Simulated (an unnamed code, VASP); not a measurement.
# SnGe in two plane-wave programs

Wanted: the spread between two codes on one cell, functional and k mesh. The cell is generated by rule, not measured, and may not be a known phase. The cell is taken from a series of runs on this material, whose earlier steps may have relaxed, scaled, displaced or heated it; both programs get it as it stands.

Program: the unnamed code. Level of theory: plane waves, with VASP 6.6.1 beside it; LDA. Results are calculated unless marked as measured.

The structure was built from a prototype and need not be the compound's stable phase.

**1. The structure**

The structure is tetragonal, space group I-4m2 (No. 119). Conventional cell: a = 4.296 Å, b = 4.296 Å, c = 18.225 Å, α = 90.00°, β = 90.00°, γ = 90.00°. Nearest to Ge lie 2 Ge at 2.63 Å and 2 Sn at 2.63 Å. Nearest to Ge lie 4 Ge at 2.63 Å. Sn has 2 Sn at 2.63 Å and 2 Ge at 2.63 Å nearest. Nearest to Sn lie 4 Sn at 2.63 Å. Farther neighbours are not listed.

Structure file:

```xyz
6
Lattice="4.2957 0.0000 0.0000 0.0000 4.2957 0.0000 2.1478 2.1478 9.1125" Properties=species:S:1:pos:R:3 pbc="T T T"
Ge    4.2957    4.2957    0.0000
Ge    2.1478    4.2957    1.5187
Ge    2.1478    2.1478    3.0375
Sn    4.2957    2.1478    4.5563
Sn    4.2957    4.2957    6.0750
Sn    2.1478    4.2957    7.5937
```

**2. VASP: relaxation of cell and atoms, LDA**

The relaxed volume is the usual yardstick between codes: in a stiff, nearly cubic crystal its relative difference is about their pressure difference at one cell divided by the bulk modulus.

Lines of VASP's logs that name or quote its potential files are left out.

File INCAR:

```
SYSTEM = SnGe
PREC = Accurate
ENCUT = 500
EDIFF = 1E-07
NELM = 120
ISMEAR = 0
SIGMA = 0.02
LREAL = .FALSE.
ALGO = Normal
GGA = PW92
NBANDS = 52
LORBIT = 11
LWAVE = .FALSE.
LCHARG = .FALSE.
ISIF = 3
IBRION = 2
NSW = 80
EDIFFG = -0.005
LASPH = .TRUE.
GGA_COMPAT = .FALSE.
NELMIN = 4
KPAR = 2
```

File POSCAR:

```
SnGe
1.0
    4.2956700000      0.0000000000     -0.0000010000
    0.0000000000      4.2956700000     -0.0000010000
    2.1478370000      2.1478370000      9.1124990000
Ge Sn
3 3
Direct
    0.9999999679      0.9999998903      0.0000002195
    0.4166667443      0.9166666667      0.1666666667
    0.3333335207      0.3333334431      0.3333331139
    0.7499999953      0.2499999177      0.5000001647
    0.6666667443      0.6666666667      0.6666666667
    0.0833334933      0.5833334157      0.8333331688
```

File KPOINTS:

```
Automatic mesh
0
Gamma
8 8 3
0 0 0
```

Potentials, in the order of the species: Ge_d and Sn_d (LDA family, release 64).

Run with:

```sh
$ mpirun -np 2 vasp_std
```

Numbers of over 12 decimals in the logs are rounded to 6 here.

What it wrote:

```text
[banner, memory and clock lines left out]
running    2 mpi-ranks, on    1 nodes
 distrk:  each k-point on    1 cores,    2 groups
 distr:  one band on    1 cores,    1 groups

 POSCAR found type information on POSCAR GeSn
 POSCAR found :  2 types and       6 ions
|                                                                             |
|               ----> ADVICE to this user running VASP <----                  |
|                                                                             |
|     You enforced a specific xc type in the INCAR file but a different       |
|     [... a line on the potential file left out ...]
|     I HOPE YOU KNOW WHAT YOU ARE DOING!                                     |
|                                                                             |

 LDA part: xc-table for (Slater(with rela. corr.)+PW92), standard interpolation
|                                                                             |
|           W    W    AA    RRRRR   N    N  II  N    N   GGGG   !!!           |
|           W    W   A  A   R    R  NN   N  II  NN   N  G    G  !!!           |
|           W    W  A    A  R    R  N N  N  II  N N  N  G       !!!           |
|           W WW W  AAAAAA  RRRRR   N  N N  II  N  N N  G  GGG   !            |
|           WW  WW  A    A  R   R   N   NN  II  N   NN  G    G                |
|           W    W  A    A  R    R  N    N  II  N    N   GGGG   !!!           |
|                                                                             |
|     Your reciprocal lattice and k-lattice belong to different lattice       |
|     classes:                                                                |
|                                                                             |
|        The reciprocal lattice is body-centered tetragonal,                  |
|        whereas your k-lattice is base-centered monoclinic.                  |
|                                                                             |
|     Results are often still useful ...                                      |
|                                                                             |

 POSCAR, INCAR and KPOINTS ok, starting setup
 FFT: planning ... GRIDC
 FFT: planning ... GRID_SOFT
 FFT: planning ... GRID
 WAVECAR not read
 entering main loop
       N       E                     dE             d eps       ncg     rms          rms(c)
DAV:   1     0.933141449957E+03    0.93314E+03   -0.40415E+04  6800   0.338E+03
DAV:   2     0.178637218790E+03   -0.75450E+03   -0.73163E+03  5928   0.902E+02
DAV:   3    -0.123517336678E+02   -0.19099E+03   -0.18790E+03  6216   0.268E+02
DAV:   4    -0.280801115042E+02   -0.15728E+02   -0.15626E+02  6924   0.872E+01
DAV:   5    -0.285107129841E+02   -0.43060E+00   -0.43012E+00  6848   0.158E+01    0.607E+00
DAV:   6    -0.281986083816E+02    0.31210E+00   -0.26567E-01  9304   0.532E+00    0.345E+00
DAV:   7    -0.280513907947E+02    0.14722E+00   -0.28904E-01  6696   0.378E+00    0.295E-01
DAV:   8    -0.280533142881E+02   -0.19235E-02   -0.39776E-02  6668   0.326E+00    0.182E-01
DAV:   9    -0.280536779358E+02   -0.36365E-03   -0.39918E-03  8532   0.942E-01    0.106E-01
DAV:  10    -0.280538137311E+02   -0.13580E-03   -0.73483E-04  9132   0.359E-01    0.231E-02
DAV:  11    -0.280538509115E+02   -0.37180E-04   -0.30185E-04  6728   0.285E-01    0.928E-03
DAV:  12    -0.280538529971E+02   -0.20856E-05   -0.39370E-05  7596   0.162E-01    0.512E-03
DAV:  13    -0.280538553668E+02   -0.23697E-05   -0.22685E-05  6424   0.375E-02    0.177E-03
DAV:  14    -0.280538555113E+02   -0.14448E-06   -0.17155E-06  6084   0.105E-02    0.105E-03
DAV:  15    -0.280538554921E+02    0.19150E-07   -0.16222E-07  4296   0.149E-02
   1 F= -.28053855E+02 E0= -.28053855E+02  d E =-.280539E+02
[... from here on, the cycles between the ionic steps are left out ...]
   2 F= -.28316255E+02 E0= -.28316255E+02  d E =-.262400E+00
   3 F= -.28386201E+02 E0= -.28386201E+02  d E =-.332345E+00
   4 F= -.28556753E+02 E0= -.28556753E+02  d E =-.170552E+00
   5 F= -.28565773E+02 E0= -.28565773E+02  d E =-.179572E+00
   6 F= -.28575933E+02 E0= -.28575933E+02  d E =-.101605E-01
   7 F= -.28576125E+02 E0= -.28576125E+02  d E =-.103518E-01
   8 F= -.28576124E+02 E0= -.28576124E+02  d E =-.103513E-01
 curvature:  -0.84 expect dE=-0.253E-04 dE for cont linesearch -0.212E-05
 ZBRENT: bracketing found
 ZBRENT: accuracy reached
 trial: gam= 0.00337 g(F)=  0.737E-05 g(S)=  0.227E-04 ort =-0.227E-03 (trialstep = 0.115E+01)
 search vector abs. value=  0.288E-04
 bond charge predicted
       N       E                     dE             d eps       ncg     rms          rms(c)
DAV:   1    -0.285765643465E+02   -0.44000E-03   -0.97237E-03  7500   0.101E+00    0.123E-01
DAV:   2    -0.285762536363E+02    0.31071E-03   -0.96474E-04  7204   0.350E-01    0.604E-02
DAV:   3    -0.285761516942E+02    0.10194E-03   -0.24929E-04  7868   0.176E-01    0.144E-02
DAV:   4    -0.285761469840E+02    0.47101E-05   -0.31242E-05  6672   0.859E-02    0.571E-03
DAV:   5    -0.285761465131E+02    0.47097E-06   -0.48153E-06  7464   0.393E-02    0.243E-03
DAV:   6    -0.285761466115E+02   -0.98431E-07   -0.12588E-06  6056   0.940E-03    0.109E-03
DAV:   7    -0.285761466140E+02   -0.24556E-08   -0.71181E-08  3276   0.456E-03
   9 F= -.28576147E+02 E0= -.28576147E+02  d E =-.222912E-04
 trial-energy change:   -0.000022  1 .order   -0.000018   -0.000034   -0.000003
 step:   1.2151(harm=  1.2688)  dis= 0.00042  next Energy=   -28.576147 (dE=-0.224E-04)
 reached required accuracy - stopping structural energy minimisation
```

Parts of OUTCAR (step 2):

```text
ion  position               nearest neighbor table
   1  1.000  1.000  0.000-   2 2.63   2 2.63   6 2.63   6 2.63
   2  0.417  0.917  0.167-   3 2.63   1 2.63   3 2.63   1 2.63
   3  0.333  0.333  0.333-   2 2.63   2 2.63   4 2.63   4 2.63
   4  0.750  0.250  0.500-   5 2.63   5 2.63   3 2.63   3 2.63
   5  0.667  0.667  0.667-   4 2.63   6 2.63   4 2.63   6 2.63
   6  0.083  0.583  0.833-   5 2.63   5 2.63   1 2.63   1 2.63

  LATTYP: Found a body centered tetragonal cell.
 ALAT       =     4.2956700000
 C/A-ratio  =     4.2426443372

 Subroutine GETGRP returns: Found  8 space group operations
 (whereof  4 operations were pure point group operations)

The static configuration has the point symmetry C_2v.
 The point group associated with its full space group is D_2d.

 Found     57 irreducible k-points:

   k-points           NKPTS =     57   k-points in BZ     NKDIM =     57   number of bands    NBANDS=     52

   dimension x,y,z NGX =    32 NGY =   32 NGZ =   70
   dimension x,y,z NGXF=    64 NGYF=   64 NGZF=  140

   ENCUT  =  500.0 eV  36.75 Ry    6.06 a.u.   7.83  7.83 17.51*2*pi/ulx,y,z

   NELECT =      84.0000    total number of electrons

 k-points in reciprocal lattice and weights: Automatic mesh
   0.00000000  0.00000000  0.00000000       0.005
   0.12500000  0.00000000  0.00000000       0.021
   0.25000000  0.00000000  0.00000000       0.021
   0.37500000  0.00000000  0.00000000       0.021
   0.50000000  0.00000000  0.00000000       0.010
   0.12500000  0.12500000  0.00000000       0.010
   0.25000000  0.12500000  0.00000000       0.021
   0.37500000  0.12500000  0.00000000       0.021
   0.50000000  0.12500000 -0.00000000       0.021
[...]
-0.12500000 -0.25000000  0.33333333       0.021
  -0.12500000 -0.12500000  0.33333333       0.010

 average (electrostatic) potential at core
       1 -74.8677       2 -74.9984       3 -74.8677       4-101.4580       5-101.3730
       6-101.4580

 E-fermi :   5.1676

 k-point     1 :       0.0000    0.0000    0.0000
  band No.  band energies     occupation
    ...
     36       2.4513      2.00000
     37       2.4513      2.00000
     38       3.4121      2.00000
     39       3.4121      2.00000
     40       4.5853      2.00000
     41       5.2270      0.00003
     42       5.4755      0.00000
     43       5.4755      0.00000
     44       5.6841      0.00000
     45       5.7871      0.00000
    ...

 k-point     2 :       0.1250    0.0000    0.0000
  band No.  band energies     occupation
    ...
     37       2.5296      2.00000
     38       2.8884      2.00000
     39       3.4667      2.00000
     40       3.5135      2.00000
     41       4.8742      2.00000
     42       5.3689      0.00000
     43       5.7725      0.00000
     44       6.2169      0.00000
     45       6.4054      0.00000
     46       7.4784      0.00000
    ...

 k-point     3 :       0.2500    0.0000    0.0000
  band No.  band energies     occupation
    ...
     38       2.7545      2.00000
     39       2.7916      2.00000
     40       3.7701      2.00000
     41       3.9707      2.00000
     42       5.1039      1.99999
     43       5.8599      0.00000
     44       6.5888      0.00000
     45       7.2773      0.00000
     46       8.1524      0.00000
     47       8.2661      0.00000
    ...

  Total       -0.0163440     -0.0163440      0.0056306      0.0000000      0.0000000      0.0000000
  in kB       -0.1568009     -0.1568009      0.0540186      0.0000000      0.0000000      0.0000000
  external PRESSURE =      -0.0865277 kB  Pullay stress =       0.0000000 kB

  energy-cutoff  :      500.00
  volume of cell :      167.00
      direct lattice vectors                 reciprocal lattice vectors
     4.280092162 -0.000000000 -0.000000996     0.233639816 -0.000000013 -0.054847390
    -0.000000000  4.280092162 -0.000000996    -0.000000013  0.233639816 -0.054847390
     2.140048082  2.140048082  9.116211610     0.000000026  0.000000026  0.109694677

 POSITION                                       TOTAL-FORCE (eV/Angst)
 -----------------------------------------------------------------------------------
      4.28009      4.28009      0.20342        -0.000000     -0.000000     -0.004438
      2.14005      4.28009      1.51937         0.000000     -0.000000      0.000000
      2.14005      2.14005      2.83531         0.000000      0.000000      0.004438
      4.28009      2.14005      4.35047         0.000000      0.000000      0.002602
      4.28009      4.28009      6.07747         0.000000     -0.000000      0.000000
      2.14005      4.28009      7.80448        -0.000000     -0.000000     -0.002602
 -----------------------------------------------------------------------------------
    total drift:                               -0.000750      0.000003     -0.000270

  FREE ENERGIE OF THE ION-ELECTRON SYSTEM (eV)
  ---------------------------------------------------
  free  energy   TOTEN  =       -28.5761466140 eV

  energy  without entropy=      -28.5761465961  energy(sigma->0) =      -28.57614661

 reached required accuracy - stopping structural energy minimisation

 total charge
# of ion       s       p       d       tot
------------------------------------------
    1        1.160   1.201  10.008  12.370
    2        1.163   1.162  10.016  12.340
    3        1.160   1.201  10.008  12.370
    4        1.167   1.274   9.983  12.424
    5        1.172   1.297   9.974  12.443
    6        1.167   1.274   9.983  12.424
--------------------------------------------------
tot          6.989   7.410  59.971  74.370

[... 3 further parts left out ...]
```

CONTCAR:

```
SnGe
   1.00000000000000
     4.2800921617502103   -0.0000000000000013   -0.0000009963026485
    -0.0000000000000013    4.2800921617502103   -0.0000009963026485
     2.1400480823282328    2.1400480823282328    9.1162116097877366
  Ge              Sn
     3     3
Direct
     0.9888429304206895    0.9888428528206902    0.0223142944631833
     0.4166667443000023    0.9166666667000030    0.1666666667000030
     0.3444905581793150    0.3444904805793157    0.3110190389368155
     0.7613884441903377    0.2613883665903385    0.4772232669106453
     0.6666667443000023    0.6666666667000030    0.6666666667000030
     0.0719450444096669    0.5719449668096604    0.8561100665893553
```

The k-mesh is coarse for a metal. The run keeps the 8 symmetry operations of its start, so it cannot find a distortion of lower symmetry.

(Continued in part 2 of 2.)

[Lines on the potential files, build, host, timing and source positions are cut from VASP's logs without a mark.]

[Logs are printed without paths, hosts, clocks, repeated set-up lines and the standing remarks that a program may print on its own settings, such as how far it seeks lower states.]

[Hosts, paths, dates, database ids (printed as entryN), source tags and the programs' standing remarks are cut or masked in the printed files.]

[VASP runs that did not converge can be left out without a line of their own.]
